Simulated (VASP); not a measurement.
Rb2CoF6: single point with r2SCAN+U

Slab: Rb2CoF6, a slab with vacuum.

```
F Rb Co
1.0
    -6.09555    0.00000    0.00000
    -0.01188    6.23390    0.00000
     0.00000    0.00000  -14.59870
F Rb Co
6 2 1
Direct
  0.58919 0.00891 0.87275
  0.57144 0.43189 0.84835
  0.93381 0.43508 0.86660
  0.00613 0.02912 0.88040
  0.77345 0.26050 0.73891
  0.74608 0.21103 0.97845
  0.26899 0.23401 0.72052
  0.76431 0.73857 0.71952
  0.79124 0.19755 0.83741
```

The cell was built by a generator and needn't be a form met in nature.

```
Program             : VASP 6.6.1
Task                : single point
Functional          : r2SCAN
Potentials or basis : VASP PAW PBE potentials, release 64 (F, Rb_sv, Co)
Cutoff              : 520 eV
k mesh              : 3 × 3 × 1, shifted
Occupations         : fermi-dirac, width 0.1 eV
Spin                : no spin polarisation
Hubbard terms       : Co d U = 6.19 eV
```

The largest force is 19.290 eV/Å. The band gap on the k mesh is none (metal or under the smearing width).

Forces on the atoms (eV/Å):
```
F     0.826  -1.361   2.066
F     1.076  -0.544   1.244
F    -2.196   0.641   1.252
F    -0.720  -0.646   2.228
F     0.119   1.940  15.528
F    -0.158   0.039   0.505
Rb   -0.177   0.138  -1.770
Rb    0.058  -0.401  -1.801
Co    1.173   0.193 -19.254
```

Levels at points of the mesh, in eV from the Fermi level:
```
           k point  band 33  band 34  band 35  band 36  band 37  band 38
(0.50, 0.50, 0.00)    -0.34    -0.21    -0.09     3.67     3.76     3.98
```

Eigenvalues of the final occupation matrices:
```
    site  spin  trace               eigenvalues
site 9 d     1   3.78  0.32 0.41 0.99 1.02 1.03
site 9 d     2   3.78  0.32 0.41 0.99 1.02 1.03
```

Wall time 12 min on 1 thread of AMD EPYC 9R45 (Zen 5), on a shared host, peak memory 0.63 GiB.

Caveat: the PAW data sets were made with another functional, which shifts forces and pressure a little; an odd number of electrons without spin polarisation forces a metal; a magnetic or distorted state may lie lower; the run has no spin polarisation; U without spin polarisation on a metal has little footing. Spin polarisation is off, so any magnetic state and its effect on volume and gap are missing.
